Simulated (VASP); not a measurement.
Level of theory: rev-vdW-DF2, VASP's PBE PAW potentials (set 64) (plane waves; VASP).

A VASP calculation is set up with these files.

INCAR:
```
! general
SYSTEM  =SrTe
PREC    =Accurate
ENCUT   =520
LREAL   =F   ! projection in real space or not
LASPH   =T
ICHARG  =11

! electronic loop
EDIFF   =1E-7
NELM    =100   ! most electronic steps
ALGO    =Normal
LMAXMIX =4   ! l cut-off of mixed one-centre charges

! smearing
ISMEAR  =0
SIGMA   =0.05   ! width (eV)

! functional
GGA     =MK
LUSE_VDW=T
AGGAC   =0.0
PARAM1  =0.1234568
PARAM2  =0.7114
ZAB_VDW =-1.8867

! output
LWAVE   =F
LCHARG  =F
LORBIT  =11
```

**POSCAR**
```
SrTe
4.7093310
  0.0000000000   0.7071068056   0.7071068056
  0.7071068056   0.0000000000   0.7071068056
  0.7071068056   0.7071068056   0.0000000000
Sr Te
1 1
direct
  0.0000000000   0.0000000000   0.0000000000
  0.5000000000   0.5000000000   0.5000000000
```

### KPOINTS
```
k-points along high-symmetry lines
15
Line-mode
Reciprocal
  0.000000   0.000000   0.000000 ! GAMMA
  0.500000   0.000000   0.500000 ! X

  0.500000   0.000000   0.500000 ! X
  0.625000   0.250000   0.625000 ! U

  0.375000   0.375000   0.750000 ! K
  0.000000   0.000000   0.000000 ! GAMMA

  0.000000   0.000000   0.000000 ! GAMMA
  0.500000   0.500000   0.500000 ! L

  0.500000   0.500000   0.500000 ! L
  0.500000   0.250000   0.750000 ! W

  0.500000   0.250000   0.750000 ! W
  0.500000   0.000000   0.500000 ! X
```

POTCAR, in this order: Sr_sv Te (PBE.64 set). Program: vasp_std. Read from the step before: CHGCAR.

The run wrote:

OSZICAR:
```
       N       E                     dE             d eps       ncg     rms          rms(c)
DAV:   1     0.769576902066E+02    0.76958E+02   -0.70775E+03  2160   0.115E+03
DAV:   2     0.125037472256E+01   -0.75707E+02   -0.70653E+02  2648   0.206E+02
DAV:   3    -0.335312647828E+01   -0.46035E+01   -0.45002E+01  3136   0.449E+01
DAV:   4    -0.354211521841E+01   -0.18899E+00   -0.18867E+00  3244   0.826E+00
DAV:   5    -0.354497830174E+01   -0.28631E-02   -0.28629E-02  2864   0.104E+00
DAV:   6    -0.354502858884E+01   -0.50287E-04   -0.50286E-04  3108   0.124E-01
DAV:   7    -0.354502917747E+01   -0.58863E-06   -0.58863E-06  2968   0.149E-02
DAV:   8    -0.354502919054E+01   -0.13066E-07   -0.13075E-07  2488   0.192E-03
   1 F= -.35450292E+01 E0= -.35450292E+01  d E =-.222781E-11
```

### OUTCAR
```
 val. band max:        2.7759620344   @ k =   0.0000   0.0000   0.0000

 cond. band min:       4.4422780559   @ k =   0.5000   0.0000   0.5000



 k-point     1 :       0.0000    0.0000    0.0000
  band No.  band energies     occupation
      1     -31.9022      2.00000
      2     -13.8932      2.00000
      3     -13.8932      2.00000
      4     -13.8932      2.00000
      5      -7.2324      2.00000
      6       2.7760      2.00000
      7       2.7760      2.00000
      8       2.7760      2.00000
      9       5.5773      0.00000
     10       6.0081      0.00000
     11       6.0081      0.00000
     12       6.0081      0.00000

 k-point     2 :       0.0357    0.0000    0.0357
  band No.  band energies     occupation
      1     -31.9021      2.00000
      2     -13.8948      2.00000
      3     -13.8937      2.00000
      4     -13.8937      2.00000
      5      -7.2228      2.00000
      6       2.6659      2.00000
      7       2.7567      2.00000
      8       2.7567      2.00000
      9       5.6638      0.00000
     10       5.9753      0.00000
     11       6.0571      0.00000
     12       6.0571      0.00000

 k-point     3 :       0.0714    0.0000    0.0714
  band No.  band energies     occupation
      1     -31.9019      2.00000
      2     -13.8993      2.00000
      3     -13.8949      2.00000
      4     -13.8949      2.00000
      5      -7.1949      2.00000
      6       2.3912      2.00000
      7       2.7030      2.00000
      8       2.7030      2.00000
      9       5.8475      0.00000
     10       5.8828      0.00000
     11       6.1990      0.00000
     12       6.1990      0.00000

 k-point     4 :       0.1071    0.0000    0.1071
  band No.  band energies     occupation
      1     -31.9016      2.00000
      2     -13.9064      2.00000
      3     -13.8970      2.00000
      4     -13.8970      2.00000
      5      -7.1514      2.00000
      6       2.0473      2.00000
      7       2.6249      2.00000
...
```

The density is held fixed in this step, so its total energy and stress have no physical meaning. Unless said otherwise, spin-orbit coupling is left out, though it shifts the bands of the heavy elements here.

The compound is SrTe in the rock salt structure. The cell was not relaxed at this level.
